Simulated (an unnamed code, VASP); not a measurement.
# CsAgMoO4 in two plane-wave programs, part 2 of 2

Aim: how closely do two programs agree when they are given the same cell, functional and k mesh? The cell is generated by rule, not measured, and may not be a known phase. The cell is taken from a series of runs on this material, whose earlier steps may have relaxed, scaled, displaced or heated it; both programs get it as it stands.

VASP 6.6.1 and the unnamed code.

So far: Set-up; VASP: relaxation of cell and atoms, PBE with D4.

The structure was built from a prototype and need not be the compound's stable phase.

## (3) the unnamed code: relaxation of cell and atoms, PBE with D4

Level of this step: the unnamed code beside VASP: Kohn-Sham DFT, plane waves, PBE with D4 (unnamed code).

The unnamed code runs on its default PAW (the set named soft_2) files.

The same cell, functional and mesh now go to the unnamed code, which takes its cutoff from its data sets.

Input file input.yaml:

```yaml
crystal:
  lattice:
    - [0.0, 4.5658373152, 4.5658373152]
    - [4.5658373152, 0.0, 4.5658373152]
    - [4.5658373152, 4.5658373152, 0.0]
  atoms:
    - { symbol: Cs, position: [0.75, 0.75, 0.75] }
    - { symbol: Ag, position: [0.5, 0.5, 0.5] }
    - { symbol: Mo, position: [0.25, 0.25, 0.25] }
    - { symbol: O, position: [0.9148221686, 0.3617259438, 0.3617259438] }
    - { symbol: O, position: [0.3617259438, 0.3617259438, 0.9148221686] }
    - { symbol: O, position: [0.3617259438, 0.9148221686, 0.3617259438] }
    - { symbol: O, position: [0.3617259438, 0.3617259438, 0.3617259438] }
kpoints:
  mp_grid: { grid: [4, 4, 4] }
hamiltonian:
  xc: pbe
  dispersion: d4
scf:
  occupations: { method: fixed }
output:
  forces: true
  stress: true
  eigenvalues: true
relax:
  adjacent_minimum: "off"
  f_tol: 0.001
  max_steps: 60
  cell: { stress_tol: 0.01 }
```

Command:

```sh
$ dft run input.yaml --threads 8 --pin off --max-ram 14336MiB --backend cpu --events-out ev --progress --plain --runs-dir out
```

Numbers of over 12 decimals in the logs are rounded to 6 here.

Log:

```text
Engine: dft, aarch64-unknown-linux-gnu
Pseudopotentials: kind: paw
Pseudopotential: Cs, paw, valence charge 9, recommended cutoff 420 eV (normal), Cs.paw
Pseudopotential: Ag, paw, valence charge 19, recommended cutoff 420 eV (normal), Ag.paw
Pseudopotential: Mo, paw, valence charge 14, recommended cutoff 420 eV (normal), Mo.paw
Pseudopotential: O, paw, valence charge 6, recommended cutoff 420 eV (normal), O.paw
Functional definition: PBE
  parameter kappa = 0.804
  parameter beta = 0.066725
  exchange = pbe_x(kappa = kappa, mu = beta*pi^2/3)
  correlation = pbe_c(beta = beta)
Crystal: 7 atoms, lattice volume = 190.367 Å³
Basis set: ecut = 420 eV, 3719 PW (Γ), exchange–correlation on 90×90×90 points (8 copies of the dense FFT grid, shifted against one another)
Bands: 40, of which v1, the nominal top of the filled ones, is band 33 counted from 1 (32 counted from 0)
Symmetry: 24 space group operations
Space group: F-43m (ITA 216), of the structure as read, at distance tolerance 5.8e-5 Å
k-points: 8 of 64 (time reversal used)
Non-local potential: Cs, projectors of the file, l = 0: 3, l = 1: 2, l = 2: 2, l = 3: 2
Non-local potential: Ag, projectors of the file, l = 0: 3, l = 1: 2, l = 2: 2, l = 3: 1
Non-local potential: Mo, projectors of the file, l = 0: 3, l = 1: 2, l = 2: 2, l = 3: 1
Non-local potential: O, projectors of the file, l = 0: 2, l = 1: 2, l = 2: 1
PAW form: soft (Blöchl's): semilocal exchange-correlation on the pseudo side does not see the compensation charge
PAW one-centre angular grid: Cs, 194 points (default); XC on 64 Gauss nodes
PAW one-centre angular grid: Ag, 590 points (default); XC on 64 Gauss nodes
PAW one-centre angular grid: Mo, 590 points (default); XC on 64 Gauss nodes
PAW one-centre angular grid: O, 110 points (default); XC on 64 Gauss nodes
Initial density: superposition of atomic densities (neutral atoms: chi_scale 0, normalization atom), corrected by the library's trained network
Initial wavefunctions: pseudopotential atomic-orbital guess
Functional: x = pbe(κ = 0.804, μ = 0.219515), c = pbe(β = 0.066725)
SCF iter   1: F=—  HF=-20489.557757 eV  |F-HF|=—  |Δ(HF+E_count)|=         —  Δρ=3.20e-3  dr2=3.15e-2  ethr=1.77e-3  ⟨swp⟩=4.9  Hψ=1152  notcnv=0  defer=38
preconditioner: auto → Resta (q_TF=auto, 2.287 Å⁻¹)  ε∞=4.1  [insulator: Δε(μ)=2.767 eV  Ē_g=10.755 eV  n_scr=50 (ndim 8)  ℏωp=19.0 eV  f_vac=0.303  ε∞_Penn≈4.1]
SCF iter   2: F=—  HF=-20489.552390 eV  |F-HF|=—  |Δ(HF+E_count)|=   5.37e-3  Δρ=1.53e-3  dr2=3.40e-3  ethr=4.77e-5  ⟨swp⟩=2.4  Hψ=616  notcnv=0  defer=38
SCF iter   3: F=—  HF=-20489.552045 eV  |F-HF|=—  |Δ(HF+E_count)|=   3.45e-4  Δρ=7.50e-4  dr2=1.26e-3  ethr=5.15e-6  ⟨swp⟩=2.0  Hψ=524  notcnv=0  defer=38
SCF iter   4: F=—  HF=-20489.552033 eV  |F-HF|=—  |Δ(HF+E_count)|=   1.15e-5  Δρ=4.53e-4  dr2=5.29e-4  ethr=1.91e-6  ⟨swp⟩=2.0  Hψ=454  notcnv=0  defer=38
SCF iter   5: F=—  HF=-20489.551953 eV  |F-HF|=—  |Δ(HF+E_count)|=   7.98e-5  Δρ=1.34e-4  dr2=4.38e-5  ethr=8.02e-7  ⟨swp⟩=2.0  Hψ=454  notcnv=0  defer=37
SCF iter   6: F=—  HF=-20489.552219 eV  |F-HF|=—  |Δ(HF+E_count)|=   2.65e-4  Δρ=4.89e-5  dr2=6.21e-6  ethr=6.64e-8  ⟨swp⟩=2.0  Hψ=473  notcnv=0  defer=32
SCF iter   7: F=—  HF=-20489.552217 eV  |F-HF|=—  |Δ(HF+E_count)|=   1.74e-6  Δρ=1.10e-5  dr2=3.47e-7  ethr=9.41e-9  ⟨swp⟩=2.0  Hψ=462  notcnv=0  defer=34
SCF iter   8: F=-20489.552217 eV  HF=-20489.552217 eV  |F-HF|=1.42e-8  |Δ(HF+E_count)|=   9.35e-8  Δρ=2.51e-6  dr2=1.65e-8  ethr=1.52e-10  ⟨swp⟩=11.5  Hψ=1509  notcnv=0
WARN: dispersion: an atom stands within reach of a switch of its C6 between two reference coordination numbers of its element: through that C6 alone, e_disp changes by 0.025 eV or more while the distances to its neighbours run over a stretch of 0.05 Å that contains this geometry (sites counted from 0 in the run's list of atoms or, in a supercell that it derives, in that cell's: here a list of 7) — site 0 (Cs): coordination number 7.184 (about 6.37 to 7.99 with every neighbour 0.05 Å farther or nearer), switch near 7.361 between the references 0.781 (weight 1.00) and 13.940 (weight 0.00), e_disp changing by some 0.06 eV. [rest of the remark cut]
SCF 1 converged in 8 iterations: F = -20489.552217 eV  dr2 = 1.65e-8
  greatest PAW one-centre occupation: 1.000 electrons in one spin orbital (limit 2), on the Ag atom at site 1 (counted from 0), in its partial waves of l = 0
[...]
SCF iter   8: F=-20489.574536 eV  HF=-20489.574536 eV  |F-HF|=1.46e-11  |Δ(HF+E_count)|=  2.18e-11  Δρ=2.55e-8  dr2=5.47e-13  ethr=1.00e-12  ⟨swp⟩=12.4  Hψ=1742  notcnv=0
SCF 7 converged in 8 iterations: F = -20489.574536 eV  dr2 = 5.47e-13
relax step   7: F+E_penalty+E_count = -20489.57453585 eV  Δ(F+E_penalty+E_count) = -1.096e-3 eV  max|allowed force component| = 1.199e-4 eV/Å  Δτ_max = 0.0000 Å  P = +0.013 GPa  Ω = 196.366 Å³  stress off target by 1.30e-2 GPa  SCF on the basis re-selected at this cell (its energy is not comparable with the rows above)  (8 SCF iters)
[...]
relax step   8: F+E_penalty+E_count = -20489.57442788 eV  Δ(F+E_penalty+E_count) = +1.080e-4 eV  max|allowed force component| = 9.162e-6 eV/Å  Δτ_max = 0.0002 Å  P = +0.000 GPa  Ω = 196.437 Å³  energy of the carried Pulay correction = -1.109e-4 eV  (7 SCF iters, dr2 threshold 4.25e-10 eV, accepted)
[...]
relax step   9: F+E_penalty+E_count = -20489.57442788 eV  Δ(F+E_penalty+E_count) = -2.183e-11 eV  max|allowed force component| = 9.845e-6 eV/Å  Δτ_max = 0.0000 Å  P = +0.000 GPa  Ω = 196.437 Å³  stress off target by 4.11e-4 GPa  SCF on the basis re-selected at this cell (its energy is not comparable with the rows above)  (6 SCF iters)
basis re-selected at this cell: Δ(F+E_penalty+E_count) = -2.183e-11 eV, ΔP = +0.000 GPa vs the last step (what re-selecting the basis moved, of the pressure what is left beyond the Pulay correction that the steps carried, after the strain that the cell walked since its last selection, with what the two solves' SCF thresholds leave and, on support functions, any second-order correction that the steps lacked; it is no  [...]
SCF converged after 6 iterations
Free energy (F): -20489.574428 eV
Harris-Foulkes:  -20489.574428 eV  (|F-HF|=7.28e-12)
Internal energy: -20489.574428 eV  (E = F + TS)
E sigma→0 (E₀):  -20489.574428 eV
Fermi energy:    2.686549 eV
--- Per-component energies (eV) ---
  E_band       = -950.892804
  E_kinetic    = 1804.192408
  E_local      = -9704.297325  (includes V_loc(G=0)·N_el)
  E_nonlocal   = 446.751068
  E_hartree    = 4091.679867
  E_xc         = -833.058279
  E_vxc        = -959.986979  (∫ρ·V_xc dr)
  E_paw        = -12803.319260  (= ΣΔE_a)
  E_vpaw       = -720.922000  (= ΣTr[D̂ρ^β])
  E_aug_tail   = 0.010189  (compensation charges beyond the density's cutoff)
  E_ewald      = -3490.580171
  E_disp       = -0.952926  (pairwise vdW)
  E_smearing   = -0.000000  (= −TS)
  E_closure    = -0.000000  (closes the sum)
  Σ components = -20489.574428   (vs F -20489.574428, Δ=0.00e0)
--- Forces (eV/Å), atoms counted from 1 ---
  atom   1  Cs    -0.00000000     0.00000000    -0.00000000
  atom   2  Ag     0.00000000    -0.00000000     0.00000000
  atom   3  Mo     0.00000000    -0.00000000    -0.00000000
  atom   4  O     -0.00000985     0.00000985     0.00000985
  atom   5  O      0.00000985     0.00000985    -0.00000985
  atom   6  O      0.00000985    -0.00000985     0.00000985
  atom   7  O     -0.00000985    -0.00000985    -0.00000985
  max |Σ_I F_I| component: 8.21e-17 eV/Å
--- Stress (GPa, compression-positive) ---
        0.000411      -0.000000      -0.000000
       -0.000000       0.000411       0.000000
       -0.000000       0.000000       0.000411
  P = ⅓ Tr σ = 0.0004 GPa (0.004 kbar)
--- Band table (eV; the first three rows and the last of 8) ---
  k-point 0: bands = [... 29 lower, 1.4984, 1.9473, 1.9473, 1.9473, 5.5915, 6.5246, 6.5246, 8.3445, ... 3 higher]
  k-point 1: bands = [... 29 lower, 1.6672, 2.2858, 2.2858, 2.3248, 5.9974, 6.5019, 6.5019, 7.6963, ... 3 higher]
  k-point 2: bands = [... 29 lower, 1.6862, 2.5458, 2.5458, 2.6825, 6.4805, 6.4805, 6.4944, 7.3738, ... 3 higher]
  k-point 7: bands = [... 29 lower, 2.2803, 2.4757, 2.6543, 2.6865, 6.2816, 6.5109, 6.7202, 7.5734, ... 3 higher]
--- Relaxed structure (6 steps of the walk, 6 accepted, 3 SCFs on fresh bases) ---
  F+E_penalty+E_count = -20489.57442788 eV   max|allowed force component| = 9.845e-6 eV/Å   (the final SCF, on the basis selected at the relaxed cell)
  cell:  # Å, volume = 196.4374 Å³
    - [0, 4.613864, 4.613864]
    - [4.613864, 0, 4.613864]
    - [4.613864, 4.613864, 0]
  atoms:
    - { symbol: Cs, position: [0.75, 0.75, 0.75] }
    - { symbol: Ag, position: [0.5, 0.5, 0.5] }
    - { symbol: Mo, position: [0.25, 0.25, 0.25] }
    - { symbol: O, position: [0.916998, 0.361001, 0.361001] }
    - { symbol: O, position: [0.361001, 0.361001, 0.916998] }
    - { symbol: O, position: [0.361001, 0.916998, 0.361001] }
    - { symbol: O, position: [0.361001, 0.361001, 0.361001] }
```

Elapsed: 15 s, on 8 threads of Arm Neoverse N1, shared host; peak memory 0.71 GiB.

Reading the cycles: dr2 is the Hartree energy of the density residual (eV), the measure of convergence; HF is the Harris–Foulkes estimate of the energy, which meets the free energy F at convergence.

## (4) Differences

Known differences besides the potentials themselves: fixed occupations in the unnamed code, narrow Gaussian smearing in VASP; the data sets hold 66 valence electrons in the unnamed code (on its default PAW (the set named soft_2) files) and 58 in VASP; the cutoff is 420 eV in the unnamed code and 600 eV in VASP; the unnamed code adds a Pulay correction to the stress that steers its cell, VASP none. Total energies have different zeros and are not compared.

The two programs side by side:

```tsv
quantity	unnamed code	VASP	difference
volume (Å³)	196.44	195.67	+0.39 %
edge a after relaxation, in the typed setting (Å)	6.525	6.516	+0.13 %
```

## (5) What came out

| Quantity | Value |
| --- | --- |
| difference in volume (relaxation of cell and atoms, PBE with D4) | 0.39 % |

The difference in volume is 0.39 % (relaxation of cell and atoms, PBE with D4), within the 1.2 % picked in this series as the mark of a large difference, as far as the stopping tolerances let one tell. The data sets hold unlike numbers of valence electrons (66 in the unnamed code and 58 in VASP), so part of the differences may come from the potentials. Such differences can come from data sets, numerical settings and the points named under the comparisons, not from the functional's error against experiment.

[Lines on the potential files, build, host, timing and source positions are cut from VASP's logs without a mark.]

[Logs are printed without paths, hosts, clocks, repeated set-up lines and the standing remarks that a program may print on its own settings, such as how far it seeks lower states.]

[Hosts, paths, dates, database ids (printed as entryN), source tags and the programs' standing remarks are cut or masked in the printed files.]

[VASP runs that did not converge can be left out without a line of their own.]
